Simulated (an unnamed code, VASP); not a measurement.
## Cross-check of AsP between VASP and the unnamed code

Aim: how closely do two programs agree when they are given the same cell, functional and k mesh? The cell is taken from a series of runs on this material, whose earlier steps may have relaxed, scaled, displaced or heated it; both programs get it as it stands.

Method: plane waves, with VASP 6.6.1 beside it; PBE, in the unnamed code.

## Step 1: The structure

The cell holds 4 atoms: 2 P and 2 As. Cell: a = 3.440 Å, b = 3.440 Å, c = 34.200 Å, α = 90.0°, β = 90.0°, γ = 120.0°. Vacuum lies along c.

## Step 2: unnamed code: G0W0 gap, PBE

The unnamed code runs on its PAW soft_1 files.

Quasiparticle shifts depend on high empty states and on the cores, so they are the hardest test of two PAW sets.

input.yaml reads:

```yaml
crystal:
  lattice:
    - [3.4395743765, 0.0, 0.0]
    - [-1.7197871883, 2.9787587883, 0.0]
    - [0.0, 0.0, 34.2]
  atoms:
    - { symbol: P, position: [0.3333333333, 0.6666666667, 0.4578477812] }
    - { symbol: As, position: [0.6666666667, 0.3333333333, 0.4192466198] }
    - { symbol: P, position: [0.0, 0.0, 0.5807533802] }
    - { symbol: As, position: [0.6666666667, 0.3333333333, 0.5422745579] }
  periodic: [true, true, false]
kpoints:
  mp_grid: { grid: [6, 6, 1] }
hamiltonian:
  xc: pbe
  pseudopotentials: { kind: paw, paw: { folder: soft_1 } }
scf:
  occupations: { method: fixed }
  convergence: { dr2_threshold: 1.0e-10 }
gw:
  n_empty_bands: 516
  ecut_chi: 75.0
  qp_bands: [v2, c2]
  qp_kpoints: band_edges
  screening: { model: contour_deformation }
```

Command:

```
$ dft run input.yaml --threads 4 --pin off --max-ram 17510MiB --backend cpu --events-out ev --progress --plain --runs-dir out
```

Numbers of over 12 decimals in the logs are rounded to 6 here.

What it wrote:

```text
Engine: dft, aarch64-unknown-linux-gnu
Pseudopotentials: kind: paw
Pseudopotential: P, paw, valence charge 5, recommended cutoff 420 eV (normal), soft_1/P.paw
Pseudopotential: As, paw, valence charge 15, recommended cutoff 420 eV (normal), soft_1/As.paw
Functional definition: PBE
  parameter kappa = 0.804
  parameter beta = 0.066725
  exchange = pbe_x(kappa = kappa, mu = beta*pi^2/3)
  correlation = pbe_c(beta = beta)
Crystal: 4 atoms, lattice volume = 350.402 Å³
Basis set: ecut = 420 eV, 6823 PW (Γ)
Bands: 24, of which v1, the nominal top of the filled ones, is band 20 counted from 1 (19 counted from 0)
Symmetry: 6 space group operations
Space group: P3m1 (ITA 156), of the structure as read, at distance tolerance 7.0e-5 Å
k-points: 7 of 36 (time reversal used)
Non-local potential: P, projectors of the file, l = 0: 2, l = 1: 2, l = 2: 1
Non-local potential: As, projectors of the file, l = 0: 2, l = 1: 2, l = 2: 3, l = 3: 1
PAW form: soft (Blöchl's): semilocal exchange-correlation on the pseudo side does not see the compensation charge
PAW one-centre angular grid: P, 110 points (default); XC on 64 Gauss nodes
PAW one-centre angular grid: As, 590 points (default); XC on 64 Gauss nodes
Initial density: superposition of atomic densities (neutral atoms: chi_scale 0, normalization atom)
Initial wavefunctions: pseudopotential atomic-orbital guess
Functional: x = pbe(κ = 0.804, μ = 0.219515), c = pbe(β = 0.066725)
SCF iter   1: F=—  HF=-11223.512218 eV  |F-HF|=—  |Δ(HF+E_count)|=         —  Δρ=1.65e-2  dr2=1.31e0  ethr=3.10e-3  ⟨swp⟩=7.1  Hψ=843  notcnv=0  defer=14
preconditioner: auto → Resta (q_TF=auto, 1.900 Å⁻¹)  ε∞=2.1  [insulator: Δε(μ)=0.838 eV  Ē_g=8.613 eV  n_scr=20 (ndim 8)  ℏωp=8.9 eV  f_vac=0.716  ε∞_Penn≈2.1  vacuum switching on, ρ_ref=5.4e-3 e/Å³]
SCF iter   2: F=—  HF=-11223.534183 eV  |F-HF|=—  |Δ(HF+E_count)|=   2.20e-2  Δρ=9.91e-3  dr2=2.64e0  ethr=3.10e-3  ⟨swp⟩=3.9  Hψ=343  notcnv=0  defer=11
SCF iter   3: F=—  HF=-11223.395003 eV  |F-HF|=—  |Δ(HF+E_count)|=   1.39e-1  Δρ=7.60e-3  dr2=7.47e-1  ethr=3.10e-3  ⟨swp⟩=4.1  Hψ=324  notcnv=0  defer=13
SCF iter   4: F=—  HF=-11223.333628 eV  |F-HF|=—  |Δ(HF+E_count)|=   6.14e-2  Δρ=3.44e-3  dr2=1.49e-1  ethr=1.87e-3  ⟨swp⟩=2.0  Hψ=278  notcnv=0  defer=14
SCF iter   5: F=—  HF=-11223.318433 eV  |F-HF|=—  |Δ(HF+E_count)|=   1.52e-2  Δρ=9.08e-4  dr2=1.33e-2  ethr=3.72e-4  ⟨swp⟩=2.7  Hψ=255  notcnv=0  defer=14
SCF iter   6: F=—  HF=-11223.317677 eV  |F-HF|=—  |Δ(HF+E_count)|=   7.55e-4  Δρ=2.67e-4  dr2=1.59e-4  ethr=3.31e-5  ⟨swp⟩=3.4  Hψ=253  notcnv=0  defer=14
SCF iter   7: F=—  HF=-11223.317898 eV  |F-HF|=—  |Δ(HF+E_count)|=   2.20e-4  Δρ=1.46e-4  dr2=4.71e-5  ethr=3.98e-7  ⟨swp⟩=3.4  Hψ=384  notcnv=0  defer=14
SCF iter   8: F=—  HF=-11223.317948 eV  |F-HF|=—  |Δ(HF+E_count)|=   5.03e-5  Δρ=3.68e-5  dr2=5.07e-6  ethr=1.18e-7  ⟨swp⟩=3.6  Hψ=377  notcnv=0  defer=14
SCF iter   9: F=—  HF=-11223.317946 eV  |F-HF|=—  |Δ(HF+E_count)|=   2.26e-6  Δρ=1.43e-5  dr2=5.44e-7  ethr=1.27e-8  ⟨swp⟩=2.9  Hψ=328  notcnv=0  defer=14
SCF iter  10: F=—  HF=-11223.317946 eV  |F-HF|=—  |Δ(HF+E_count)|=   6.89e-8  Δρ=3.97e-6  dr2=5.82e-8  ethr=1.36e-9  ⟨swp⟩=3.7  Hψ=376  notcnv=0  defer=14
SCF iter  11: F=—  HF=-11223.317946 eV  |F-HF|=—  |Δ(HF+E_count)|=   6.74e-8  Δρ=1.67e-6  dr2=5.02e-8  ethr=1.46e-10  ⟨swp⟩=3.1  Hψ=317  notcnv=0  defer=14
SCF iter  12: F=—  HF=-11223.317946 eV  |F-HF|=—  |Δ(HF+E_count)|=   1.61e-9  Δρ=2.62e-7  dr2=2.78e-10  ethr=1.25e-10  ⟨swp⟩=2.1  Hψ=214  notcnv=0  defer=14
SCF iter  13: F=—  HF=-11223.317946 eV  |F-HF|=—  |Δ(HF+E_count)|=  3.89e-10  Δρ=1.21e-7  dr2=1.51e-10  ethr=1.00e-12  ⟨swp⟩=13.7  Hψ=947  notcnv=0
SCF iter  14: F=—  HF=-11223.317946 eV  |F-HF|=—  |Δ(HF+E_count)|=  2.18e-11  Δρ=8.33e-8  dr2=1.88e-10  ethr=1.00e-12  ⟨swp⟩=3.1  Hψ=431  notcnv=0
SCF iter  15: F=-11223.317946 eV  HF=-11223.317946 eV  |F-HF|=5.82e-11  |Δ(HF+E_count)|=  4.55e-11  Δρ=2.77e-8  dr2=2.42e-11  ethr=1.00e-12  ⟨swp⟩=1.4  Hψ=381  notcnv=0
SCF 1 converged in 15 iterations: F = -11223.317946 eV  dr2 = 2.42e-11
  greatest PAW one-centre occupation: 0.999 electrons in one spin orbital (limit 2), on the As atom at site 3 (counted from 0), in its partial waves of l = 2
NSCF: frozen V_eff on 7 k-points
G₀W₀ screening: q 1/7
[... further progress lines ...]
SCF converged after 15 iterations
Free energy (F): -11223.317946 eV
Harris-Foulkes:  -11223.317946 eV  (|F-HF|=5.82e-11)
Internal energy: -11223.317946 eV  (E = F + TS)
E sigma→0 (E₀):  -11223.317946 eV
Fermi energy:    -4.984725 eV
--- Per-component energies (eV) ---
  E_band       = -1035.122088
  E_kinetic    = 327.764615
  E_local      = -89235.722154  (includes V_loc(G=0)·N_el)
  E_nonlocal   = -719.834850
  E_hartree    = 44549.840545
  E_xc         = -284.382182
  E_vxc        = -266.454782  (∫ρ·V_xc dr)
  E_paw        = -5143.492414  (= ΣΔE_a)
  E_vpaw       = -240.556129  (= ΣTr[D̂ρ^β])
  E_aug_tail   = -0.000012  (compensation charges beyond the density's cutoff)
  E_ewald      = 39282.508506
  E_smearing   = -0.000000  (= −TS)
  E_closure    = -0.000000  (closes the sum)
  Σ components = -11223.317946   (vs F -11223.317946, Δ=0.00e0)
--- Band table (eV; the first three rows and the last of 7) ---
  k-point 0: bands = [... 16 lower, -6.0249, -5.5680, -5.5680, -5.0046, -3.1605, -2.4619, -2.2662, -2.2662]
  k-point 1: bands = [... 16 lower, -6.7503, -6.7283, -6.2839, -4.9847, -3.3658, -2.8277, -1.5627, -1.1321]
  k-point 2: bands = [... 16 lower, -7.6910, -7.2196, -6.7190, -6.0380, -4.3306, -3.3405, -1.9451, -1.2738]
  k-point 6: bands = [... 16 lower, -8.2839, -7.9943, -7.4239, -7.2122, -4.0475, -3.4210, -1.3439, -0.8655]
--- G₀W₀: contour deformation, 7 samples at zero and on the imaginary axis and 2 off it, 36 q-points, 516 empty bands' worth ---
  eigenvalues of the whole cell's RPA ε∞ on this k-mesh (on a slab, of 1 + 4πα/V) = 1.2194, 4.7364, 4.7364; static W/v taken at q = 0 is 0.402114
  bands read: the sum over 536 bands ends inside a degenerate multiplet in 1 slot, whose members it reads at an even weight; the widest, k=0: bands 536 to 537 (counted from 1) at 1/2 each
  gw.qp_kpoints: band_edges: 6 of 7 stored k-points solved, in 1 pass; an edge of the gap read off the rows below is read off those points alone
    valence top: of the k-points left out ik 5 came nearest to being solved in a further pass, in band 20 (counted from 1, as in the quasiparticle table): it holds the edge there only if its correction is more favourable than any solved in that band by at least 1.520 eV; those differ by 0.038 eV
    conduction bottom: of the k-points left out ik 5 came nearest to being solved in a further pass, in band 21 (counted from 1, as in the quasiparticle table): it holds the edge there only if its correction is more favourable than any solved in that band by at least 0.996 eV; those differ by 0.301 eV
    ik  band        ε_KS         Σx   Σc(E_QP)       V_xc       Z   E_QP_lin       E_QP  E_QP is
     0    19     -5.5680   -16.5189     1.1287   -15.0361  0.7397    -5.9249    -5.9221  root
     0    20     -5.0046   -14.1939     0.8945   -12.8676  0.7357    -5.4406    -5.4363  root
     0    21     -3.1605   -10.1395    -3.9250   -14.6554  0.7456    -2.5650    -2.5695  root
     0    22     -2.4619   -10.0645    -4.0778   -14.7288  0.7427    -1.8664    -1.8754  root
     1    19     -6.2839   -16.3776     1.3514   -14.6399  0.7374    -6.6768    -6.6702  root
     1    20     -4.9847   -14.9385     0.9798   -13.5401  0.7334    -5.4073    -5.4034  root
     1    21     -3.3658    -9.0593    -3.7151   -13.2324  0.7424    -2.9009    -2.9078  root
     1    22     -2.8277    -8.9709    -3.7519   -13.1764  0.7357    -2.3725    -2.3742  root
     2    19     -6.7190   -15.3369     1.6094   -13.2601  0.7134    -7.1917    -7.1863  root
     2    20     -6.0380   -15.2658     1.3681   -13.4675  0.7178    -6.4724    -6.4682  root
     2    21     -4.3306    -8.5594    -3.3393   -12.2458  0.7519    -3.9811    -3.9836  root
     2    22     -3.3405    -8.5599    -3.6030   -12.5332  0.7453    -2.9653    -2.9704  root
     3    19     -7.5758   -16.5644     1.9160   -14.2037  0.7171    -8.0240    -8.0205  root
     3    20     -6.8787   -15.2222     1.6889   -13.0766  0.7074    -7.3411    -7.3354  root
     3    21     -4.0324    -8.4971    -3.5432   -12.3960  0.7497    -3.6732    -3.6767  root
     3    22     -3.6324    -8.1138    -3.6031   -12.0772  0.7517    -3.2689    -3.2720  root
     4    19     -6.4455   -15.0479     1.6235   -12.9219  0.7136    -6.9519    -6.9479  root
     4    20     -5.4716   -15.5039     1.2012   -13.8841  0.7263    -5.8939    -5.8902  root
     4    21     -2.8513    -8.8314    -3.6441   -12.8749  0.7318    -2.4514    -2.4520  root
     4    22     -2.4686    -8.4818    -3.8630   -12.7674  0.7283    -2.0417    -2.0460  root
     6    19     -7.4239   -15.8194     2.2137   -13.1316  0.6875    -7.9039    -7.8979  root
     6    20     -7.2122   -16.1220     1.8431   -13.8243  0.7115    -7.6713    -7.6668  root
     6    21     -4.0475    -7.5516    -3.3793   -11.2211  0.7457    -3.7552    -3.7572  root
     6    22     -3.4210    -7.7292    -3.4907   -11.5488  0.7446    -3.0898    -3.0922  root
```

Wall time 6.6 min (4 threads of Arm Neoverse V1, shared host); peak memory 5.6 GiB.

In the SCF lines HF is the Harris–Foulkes energy and dr2 the Hartree energy of the density residual, in eV; the loop may stop once dr2 is under the threshold and the program's other checks hold. Hψ counts applications of the Hamiltonian.

(Part 1 of 2 ends here.)

[Lines on the potential files, build, host, timing and source positions are cut from VASP's logs without a mark.]

[Logs are printed without paths, hosts, clocks, repeated set-up lines and the standing remarks that a program may print on its own settings, such as how far it seeks lower states.]

[Hosts, paths, dates, database ids (printed as entryN), source tags and the programs' standing remarks are cut or masked in the printed files.]

[VASP runs that did not converge can be left out without a line of their own.]
